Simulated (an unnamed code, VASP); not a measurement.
# Cross-check of Y2COF (Y2COF MXene, 1 layer) between VASP and the unnamed code

Wanted: the spread between two codes on one cell, functional and k mesh. The structure shown is the start of the unnamed-code relaxation below; VASP solves that cell, so the two are compared at the walk's first step.

Main program and level: unnamed code; plane waves, with VASP 6.6.1 beside it; PBE.

**1. Starting point**

The cell holds 5 atoms: 1 F, 2 Y, 1 C and 1 O. Cell: a = 3.478 Å, b = 3.478 Å, c = 22.084 Å, α = 90.0°, β = 90.0°, γ = 120.0°. Vacuum lies along c.

**2. The unnamed code: relaxation, PBE**

The unnamed code runs on its default PAW (the set named soft_2) files.

The two programs are compared at the cell with which this relaxation starts, whose forces are those of its first step.

Input file input.yaml:

```yaml
crystal:
  lattice:
    - [3.47776, 0.0, 0.0]
    - [-1.73888, 3.0118285083, 0.0]
    - [0.0, 0.0, 22.0837308316]
  atoms:
    - { symbol: F, position: [0.3333333333, 0.6666666667, 0.3848987322] }
    - { symbol: "Y", position: [0.6666666667, 0.3333333333, 0.4338117951] }
    - { symbol: C, position: [0.0, 0.0, 0.4959494588] }
    - { symbol: "Y", position: [0.3333333333, 0.6666666667, 0.5580871226] }
    - { symbol: O, position: [0.6666666667, 0.3333333333, 0.6151012678] }
kpoints:
  mp_grid: { grid: [12, 12, 1] }
hamiltonian:
  xc: pbe
scf:
  occupations: { method: fermi_dirac, width: 0.05 }
  convergence: { dr2_threshold: 1.0e-08 }
efield:
  axis: 3
  dipole_correction: true
  ramp_position: 0.97
  ramp_width: 0.04
relax:
  f_tol: 0.01
  cell: { fix: [c, alpha, beta] }
output:
  write_potential: true
  write_density: true
  volumetric_format: npy
```

Started as:

```bash
dft run input.yaml --threads 4 --pin off --max-ram 8192MiB --backend cpu --events-out ev --progress --plain --runs-dir out
```

Numbers of over 12 decimals in the logs are rounded to 6 here.

The log of the run:

```text
Warning: relax.cell: scf.convergence.dr2_threshold = 1e-8 eV is looser than the 5e-10 eV advised for a relaxation that steers and ends on the stress (1e-10 eV for each atom of the cell: 5). What an SCF threshold leaves in a stress goes as its square root, and in the free energy as the threshold itself, and one threshold admits the most on a small cell: [figures from the program's tests cut] Set scf.convergence.dr2_threshold to 5e-10 eV or tighter. The threshold is an SCF's pass mark: one that does not reach it within its budget of iterations ends unconverged, or closes short of it on a stop that the run arms, and scf.convergence.dr2_threshold's page says what that costs each kind of run
Engine: dft, aarch64-unknown-linux-gnu
Pseudopotentials: kind: paw
Pseudopotential: F, paw, valence charge 7, recommended cutoff 420 eV (normal), F.paw
Pseudopotential: Y, paw, valence charge 11, recommended cutoff 420 eV (normal), Y.paw
Pseudopotential: C, paw, valence charge 4, recommended cutoff 420 eV (normal), C.paw
Pseudopotential: O, paw, valence charge 6, recommended cutoff 420 eV (normal), O.paw
Functional definition: PBE
  parameter kappa = 0.804
  parameter beta = 0.066725
  exchange = pbe_x(kappa = kappa, mu = beta*pi^2/3)
  correlation = pbe_c(beta = beta)
Crystal: 5 atoms, lattice volume = 231.314 Å³
Basis set: ecut = 420 eV, 4507 PW (Γ), exchange–correlation on 48×48×300 points (8 copies of the dense FFT grid, shifted against one another)
Bands: 25, of which v1, the nominal top of the filled ones, is band 20 counted from 1 (19 counted from 0)
Symmetry: 6 space group operations
Space group: P3m1 (ITA 156), of the structure as read, at distance tolerance 6.1e-5 Å
k-points: 19 of 144 (time reversal used)
Non-local potential: F, projectors of the file, l = 0: 2, l = 1: 2, l = 2: 1
Non-local potential: Y, projectors of the file, l = 0: 3, l = 1: 2, l = 2: 2, l = 3: 1
Non-local potential: C, projectors of the file, l = 0: 2, l = 1: 2, l = 2: 1
Non-local potential: O, projectors of the file, l = 0: 2, l = 1: 2, l = 2: 1
PAW form: soft (Blöchl's): semilocal exchange-correlation on the pseudo side does not see the compensation charge
PAW one-centre angular grid: F, 110 points (default); XC on 64 Gauss nodes
PAW one-centre angular grid: Y, 590 points (default); XC on 64 Gauss nodes
PAW one-centre angular grid: C, 110 points (default); XC on 64 Gauss nodes
PAW one-centre angular grid: O, 110 points (default); XC on 64 Gauss nodes
Initial density: superposition of atomic densities (neutral atoms: chi_scale 0, normalization atom), corrected by the library's trained network
Initial wavefunctions: pseudopotential atomic-orbital guess
Functional: x = pbe(κ = 0.804, μ = 0.219515), c = pbe(β = 0.066725)
SCF iter   1: F=—  HF=-9327.694280 eV  |F-HF|=—  |Δ(HF+E_count)|=         —  Δρ=1.25e-2  dr2=1.50e0  ethr=1.77e-3  p=-0.282 e·Å  D=-2.21e-1 V/Å  ΔV_dip=4.87 eV  dr2_dipole=2.42e-1  V_vac-E_F(+/−)=8.25/3.37 eV  ⟨swp⟩=7.3  Hψ=2588  notcnv=0
efield: sawtooth ramp at fractional position 0.9700 (set: `efield.ramp_position`, or a place that a band, a saddle search or an elastic batch's reference lends), width 0.0400; the density the first Hamiltonian is built on has a dipole p = -0.282 e·Å; the dipole correction subtracts the counter field D = -2.21e-1 V/Å, which shifts the + side's vacuum level by +4.87 eV against the − side's; the planar-averaged density in the ramp window peaks in size at 7.7e-6 e/Å³
preconditioner: auto → LDOS  [metal: Δε(μ)=0.079 eV  Ē_g=14.536 eV  σ=0.050 eV  W_gap=0.37  n_scr=14 (ndim 8)  ℏωp=14.0 eV  f_vac=0.658  D(μ)=4.67/eV (n_scr^D=12)  β→1.0]
SCF iter   2: F=—  HF=-9327.630193 eV  |F-HF|=—  |Δ(HF+E_count)|=   6.41e-2  Δρ=6.40e-3  dr2=2.81e-1  ethr=1.77e-3  p=-0.270 e·Å  D=-2.11e-1 V/Å  ΔV_dip=4.66 eV  dr2_dipole=4.74e-2  V_vac-E_F(+/−)=8.35/3.69 eV  ⟨swp⟩=2.0  Hψ=675  notcnv=0  defer=15
SCF iter   3: F=—  HF=-9327.620694 eV  |F-HF|=—  |Δ(HF+E_count)|=   9.50e-3  Δρ=4.60e-3  dr2=2.07e-1  ethr=7.20e-4  p=-0.277 e·Å  D=-2.17e-1 V/Å  ΔV_dip=4.79 eV  dr2_dipole=3.38e-2  V_vac-E_F(+/−)=8.39/3.61 eV  ⟨swp⟩=2.0  Hψ=506  notcnv=0  defer=19
SCF iter   4: F=—  HF=-9327.610914 eV  |F-HF|=—  |Δ(HF+E_count)|=   9.78e-3  Δρ=6.58e-4  dr2=1.55e-3  ethr=5.31e-4  p=-0.289 e·Å  D=-2.26e-1 V/Å  ΔV_dip=4.99 eV  dr2_dipole=1.41e-4  V_vac-E_F(+/−)=8.52/3.53 eV  ⟨swp⟩=2.2  Hψ=508  notcnv=0  defer=19
SCF iter   5: F=—  HF=-9327.611382 eV  |F-HF|=—  |Δ(HF+E_count)|=   4.68e-4  Δρ=3.35e-4  dr2=5.74e-4  ethr=3.99e-6  p=-0.289 e·Å  D=-2.26e-1 V/Å  ΔV_dip=5.00 eV  dr2_dipole=1.78e-5  V_vac-E_F(+/−)=8.51/3.51 eV  ⟨swp⟩=2.0  Hψ=825  notcnv=0  defer=19
[...]
SCF iter   5: F=-9329.068011 eV  HF=-9329.068011 eV  |F-HF|=3.65e-8  |Δ(HF+E_count)|=   2.05e-8  Δρ=1.39e-6  dr2=7.66e-9  ethr=2.56e-11  p=-0.090 e·Å  D=-6.79e-2 V/Å  ΔV_dip=1.50 eV  dr2_dipole=2.59e-10  V_vac-E_F(+/−)=5.98/4.48 eV  ⟨swp⟩=8.9  Hψ=3030  notcnv=0
SCF 11 converged in 5 iterations: F = -9329.068011 eV  dr2 = 7.66e-9
relax step  11: F+E_penalty+E_count = -9329.06801133 eV  Δ(F+E_penalty+E_count) = +3.925e-6 eV  max|allowed force component| = 5.227e-4 eV/Å  Δτ_max = 0.0011 Å  P = -0.000 GPa  Ω = 240.522 Å³  energy of the carried Pulay correction = -3.081e-4 eV  fix = [c, alpha, beta]  reactions: c -0.000 GPa  (5 SCF iters, accepted)
iter 1 solved again at ethr=2.02e-7 eV; its pass at ethr=3.10e-3 eV (dr2=7.88e-5 eV) is discarded
SCF iter   1: F=—  HF=-9329.068127 eV  |F-HF|=—  |Δ(HF+E_count)|=         —  Δρ=1.42e-5  dr2=2.46e-8  ethr=2.02e-7  p=-0.090 e·Å  D=-6.79e-2 V/Å  ΔV_dip=1.50 eV  dr2_dipole=3.35e-11  V_vac-E_F(+/−)=5.98/4.48 eV  ⟨swp⟩=4.3  Hψ=3901  notcnv=0
efield: sawtooth ramp at fractional position 0.9700 (set: `efield.ramp_position`, or a place that a band, a saddle search or an elastic batch's reference lends), width 0.0400; the density the first Hamiltonian is built on has a dipole p = -0.090 e·Å; the dipole correction subtracts the counter field D = -6.79e-2 V/Å, which shifts the + side's vacuum level by +1.50 eV against the − side's; the planar-averaged density in the ramp window peaks in size at 1.2e-6 e/Å³
eigensolver tolerance schedule: the retry pair's looser diagonalisation over-reported the residual by 3206.98 of it (diagonalisation noise at 0.26 of the residual, at the tolerance the schedule requests for it); recorded, not acted on — ethr = c·dr2/N_el stays at c = 1.0e-1
preconditioner: auto → LDOS  [metal: Δε(μ)=0.038 eV  Ē_g=14.746 eV  σ=0.050 eV  W_gap=0.19  n_scr=14 (ndim 8)  ℏωp=13.8 eV  f_vac=0.652  D(μ)=4.45/eV (n_scr^D=12)  β→1.0]
SCF iter   2: F=—  HF=-9329.068274 eV  |F-HF|=—  |Δ(HF+E_count)|=   1.47e-4  Δρ=2.90e-6  dr2=1.55e-8  ethr=6.30e-11  p=-0.090 e·Å  D=-6.79e-2 V/Å  ΔV_dip=1.50 eV  dr2_dipole=2.06e-10  V_vac-E_F(+/−)=5.98/4.48 eV  ⟨swp⟩=3.2  Hψ=1211  notcnv=0
SCF iter   3: F=-9329.068274 eV  HF=-9329.068273 eV  |F-HF|=7.41e-7  |Δ(HF+E_count)|=   7.37e-7  Δρ=1.36e-6  dr2=3.74e-9  ethr=2.56e-11  p=-0.090 e·Å  D=-6.79e-2 V/Å  ΔV_dip=1.50 eV  dr2_dipole=1.79e-10  V_vac-E_F(+/−)=5.98/4.48 eV  ⟨swp⟩=13.6  Hψ=3632  notcnv=0
SCF 12 converged in 3 iterations: F = -9329.068274 eV  dr2 = 3.74e-9
relax step  12: F+E_penalty+E_count = -9329.06827400 eV  Δ(F+E_penalty+E_count) = -2.627e-4 eV  max|allowed force component| = 5.169e-4 eV/Å  Δτ_max = 0.0000 Å  P = +0.001 GPa  Ω = 240.522 Å³  fix = [c, alpha, beta]  reactions: c -0.000 GPa  stress off target by 1.51e-3 GPa on what of the cell is left free  SCF on the basis re-selected at this cell (its energy is not comparable with the rows above)  (3 SCF iters)
basis re-selected at this cell: Δ(F+E_penalty+E_count) = -2.627e-4 eV, ΔP = +0.001 GPa vs the last step (what re-selecting the basis moved, of the pressure what is left beyond the Pulay correction that the steps carried, after the strain that the cell walked since its last selection, with what the two solves' SCF thresholds leave and, on support functions, any second-order correction that the steps lacked; it is no m [...]
WARN: The output density's exchange-correlation potential varies sharply where the density is thin. Do not read a vacuum level from v_tot or v_xc, or from such a field of the output density. On a cell that repeats whose density bears no net charge and no dipole along the vacuum's axis use v_es (v_loc + v_h of the components); under efield.dipole_correction with no amplitude use v_es + v_field, which holds any externa [...]
SCF converged after 3 iterations
Free energy (F): -9329.068274 eV
Harris-Foulkes:  -9329.068273 eV  (|F-HF|=7.41e-7)
Internal energy: -9329.032672 eV  (E = F + TS)
E sigma→0 (E₀):  -9329.050473 eV
Entropy (-TS):   -0.035602 eV (-7.120 meV/atom)
Fermi energy:    -0.628950 eV
Dipole field:    D = -0.067905 V/Å  (p = -0.090260 e·Å, saw-weighted, corrected)
Work function:   Φ+ = 5.9791 eV   Φ− = 4.4795 eV
Levels:          The Fermi level and band energies are counted from a zero that moves with the ramp; work functions are not
--- Per-component energies (eV) ---
  E_band       = -586.833869
  E_kinetic    = 1078.852502
  E_local      = -24672.905136  (includes V_loc(G=0)·N_el)
  E_nonlocal   = 247.534538
  E_hartree    = 11814.514111
  E_xc         = -550.072041
  E_vxc        = -656.299831  (∫ρ·V_xc dr)
  E_paw        = -6107.371449  (= ΣΔE_a)
  E_vpaw       = -213.429260  (= ΣTr[D̂ρ^β])
  E_aug_tail   = 0.004513  (compensation charges beyond the density's cutoff)
  E_efield     = 0.003065  (sawtooth field / dipole correction)
  E_vefield    = 0.381366  (∫n·V_field dr)
  E_ewald      = 8860.407225
  E_smearing   = -0.035602  (= −TS)
  E_closure    = 0.000000  (closes the sum)
  Σ components = -9329.068274   (vs F -9329.068274, Δ=0.00e0)
--- Forces (eV/Å), atoms counted from 1 ---
  atom   1  F      0.00000000     0.00000000    -0.00010814
  atom   2  Y      0.00000000    -0.00000000     0.00040445
  atom   3  C      0.00000000    -0.00000000    -0.00052013
  atom   4  Y      0.00000000    -0.00000000    -0.00022445
  atom   5  O      0.00000000     0.00000000     0.00043231
  max |Σ_I F_I| component: 1.60e-5 eV/Å
--- Stress (GPa, compression-positive) ---
        0.001512       0.000000       0.000000
        0.000000       0.001512       0.000000
        0.000000       0.000000      -0.000375
  P = ⅓ Tr σ = 0.0009 GPa (0.009 kbar)
--- Band table (eV; the first three rows and the last of 19) ---
  k-point 0: bands = [... 16 lower, -3.0393, -1.4434, -0.2634, -0.2634, 2.4148, 3.3408, 3.3408, 3.4798, ... 1 higher]
  k-point 1: bands = [... 16 lower, -2.9548, -1.3789, -0.4677, -0.3004, 2.4936, 3.2501, 3.4365, 3.5288, ... 1 higher]
  k-point 2: bands = [... 16 lower, -2.8050, -1.3498, -0.8061, -0.3900, 2.5243, 3.2155, 3.5801, 3.7151, ... 1 higher]
  k-point 18: bands = [... 16 lower, -2.6017, -1.9920, -1.1849, -0.9760, 2.9718, 3.7282, 4.0525, 4.3913, ... 1 higher]
--- Relaxed structure (10 steps of the walk, 10 accepted, 2 SCFs on fresh bases) ---
  F+E_penalty+E_count = -9329.06827400 eV   max|allowed force component| = 5.169e-4 eV/Å   (the final SCF, on the basis selected at the relaxed cell)
  cell:  # Å, volume = 240.5225 Å³
    - [3.546307, 0, 0]
    - [-1.773153, 3.071192, 0]
    - [0, 0, 22.0837308316]
  atoms:
    - { symbol: F, position: [0.333333, 0.666667, 0.378675] }
    - { symbol: Y, position: [0.666667, 0.333333, 0.432768] }
    - { symbol: C, position: [-1.4509751408203118e-18, 0, 0.492862] }
    - { symbol: Y, position: [0.333333, 0.666667, 0.575268] }
    - { symbol: O, position: [0.666667, 0.333333, 0.608275] }
```

Run time: 33 s. Hardware: 4 threads of Arm Neoverse V2, shared host; peak memory 0.55 GiB.

[end of part 1 of 2]

[Lines on the potential files, build, host, timing and source positions are cut from VASP's logs without a mark.]

[Logs are printed without paths, hosts, clocks, repeated set-up lines and the standing remarks that a program may print on its own settings, such as how far it seeks lower states.]

[Hosts, paths, dates, database ids (printed as entryN), source tags and the programs' standing remarks are cut or masked in the printed files.]

[VASP runs that did not converge can be left out without a line of their own.]
